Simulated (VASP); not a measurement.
A convergence study with VASP on ZrO2 (fluorite): a few settings are varied, all else stays as given below, so the limit is that of these other settings. The cell's lengths are 1 % over those of the tabulated start and one atom is moved, so it is off equilibrium.

```
CELL_PARAMETERS angstrom
      0.00000     2.57045     2.57045
      2.57045     0.00000     2.57045
      2.57045     2.57045     0.00000
ATOMIC_POSITIONS crystal
  Zr 0.00000 0.00000 0.00000
  O  0.25000 0.25000 0.25000
  O  0.73821 0.76179 0.76179
```

These are PBE GGA, VASP's PBE PAW potentials (set 64) (plane waves; VASP) values and carry that method's errors. The last row used: ADDGRID = .TRUE., 600 eV cut-off, 8×8×8 Γ-centred mesh, Gaussian smearing of 0.050 eV, potentials Zr_sv O.

Gaps are read on the run's mesh, which can miss a band edge.

```csv
setting,E (eV/atom),pressure (GPa),largest force (eV/Å),gap on the mesh (eV),plane waves
"ADDGRID = unset, ENCUT = 300, PREC = Low",-9.6318,-46.93,0.581,3.325,415
"ADDGRID = unset, ENCUT = 300, PREC = Normal",-9.6315,-46.95,0.585,3.324,415
"ADDGRID = .TRUE., ENCUT = 300, PREC = Normal",-9.6315,-46.95,0.585,3.324,415
"ADDGRID = .TRUE., ENCUT = 300, PREC = Accurate",-9.6293,-46.85,0.584,3.324,415
"ADDGRID = unset, ENCUT = 400, PREC = Low",-9.5295,-8.58,0.565,3.279,636
"ADDGRID = unset, ENCUT = 400, PREC = Normal",-9.5291,(withheld),(withheld),3.279,636
"ADDGRID = .TRUE., ENCUT = 400, PREC = Normal",-9.5291,-8.59,0.569,3.279,636
"ADDGRID = .TRUE., ENCUT = 400, PREC = Accurate",-9.5274,-8.70,0.569,3.279,636
"ADDGRID = unset, ENCUT = 500, PREC = Low",-9.5164,-2.82,0.569,3.266,887
"ADDGRID = unset, ENCUT = 500, PREC = Normal",-9.5159,-2.84,0.573,3.266,887
"ADDGRID = .TRUE., ENCUT = 500, PREC = Normal",-9.5159,-2.84,0.573,3.266,887
"ADDGRID = .TRUE., ENCUT = 500, PREC = Accurate",(withheld),(withheld),0.573,3.266,887
"ADDGRID = unset, ENCUT = 600, PREC = Low",-9.5180,-3.01,0.569,3.267,1158
"ADDGRID = unset, ENCUT = 600, PREC = Normal",-9.5175,-3.03,0.573,3.267,1158
"ADDGRID = .TRUE., ENCUT = 600, PREC = Normal",-9.5175,-3.03,0.573,3.267,1158
"ADDGRID = .TRUE., ENCUT = 600, PREC = Accurate",-9.5175,-3.03,0.573,3.267,1158
```

Question: Complete the blanks.

Answer: 
- ADDGRID = unset, ENCUT = 400, PREC = Normal, pressure (GPa): -8.60
- ADDGRID = unset, ENCUT = 400, PREC = Normal, largest force (eV/Å): 0.568
- ADDGRID = .TRUE., ENCUT = 500, PREC = Accurate, E (eV/atom): -9.5158
- ADDGRID = .TRUE., ENCUT = 500, PREC = Accurate, pressure (GPa): -2.87

Left out are rungs that failed or repeat a setting and relaxations that didn't move; long series are thinned to 24 rows.

The compound is ZrO2 in the fluorite structure, the high-temperature cubic form, which is unstable at 0 K; the monoclinic form is the stable one. The cell was not relaxed at this level, it is distorted from the ideal structure.
